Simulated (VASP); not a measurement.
Here is the system:

```xyz
3
Lattice="1.7701 -3.0659 0.0000 1.7701 3.0659 0.0000 0.0000 0.0000 6.5594" Properties=species:S:1:pos:R:3 pbc="T T T"
Ti     0.0000     0.0000     0.0000
Se     1.7701     1.0220     1.5493
Se     1.7701    -1.0220     5.0101
```

Method: PBE GGA, VASP's PBE PAW potentials (set 64) (plane waves; VASP 6.6.1). Run with 480 eV cut-off, 14×14×8 Γ-centred mesh, first-order Methfessel-Paxton smearing of 0.10 eV, potentials Ti_sv Se.

Without a dispersion term in the relaxation, distances and binding between the weakly bound layers, chains or molecules are unreliable, and so is what depends on them.

Each row applies one change to this cell, which was relaxed at other settings and keeps the small stress of the first row; at a fixed cut-off the stress holds a Pulay part, so it need not integrate to ΔE exactly. Stress is in GPa, positive when the cell is compressed.

| change | ΔE (meV/atom) | σxx | σyy | σzz | largest shear component, with its sign (GPa) |
|---|---|---|---|---|---|
| none | 0.0 | 0.05 | 0.05 | 0.12 | 0.00 |
| isotropic strain of +0.5 % with the ions relaxed | 0.2 | -0.49 | -0.49 | 0.05 | 0.00 |
| isotropic strain of -0.5 % with the ions relaxed | 0.7 | 0.59 | 0.59 | 0.20 | 0.00 |
| isotropic strain of +1.0 % with the ions relaxed | 1.1 | -0.99 | -0.99 | 0.01 | 0.00 |
| isotropic strain of -1.0 % with the ions relaxed | 2.2 | 1.18 | 1.18 | 0.29 | 0.00 |
| isotropic strain of +1.5 % with the ions relaxed | 2.8 | -1.47 | -1.47 | -0.01 | 0.00 |
| isotropic strain of -1.5 % with the ions relaxed | 4.7 | 1.86 | 1.86 | 0.44 | 0.00 |
| isotropic strain of +2.0 % with the ions relaxed | 5.4 | -1.97 | -1.97 | -0.04 | 0.00 |
| isotropic strain of -2.0 % with the ions relaxed | 8.3 | 2.62 | 2.62 | 0.59 | 0.00 |
| isotropic strain of +2.5 % with the ions relaxed | 8.8 | -2.51 | -2.51 | -0.11 | 0.00 |
| isotropic strain of -2.5 % with the ions relaxed | 13.1 | 3.40 | 3.40 | 0.69 | 0.00 |
| isotropic strain of +3.0 % with the ions relaxed | 13.1 | -2.97 | -2.97 | -0.08 | 0.00 |
| isotropic strain of -3.0 % with the ions relaxed | 19.2 | 4.23 | 4.23 | 0.86 | 0.00 |

Failed runs are left out, and for metals the shear rows, which the mesh's noise covers.

The compound is TiSe2 in the 1T layered structure.
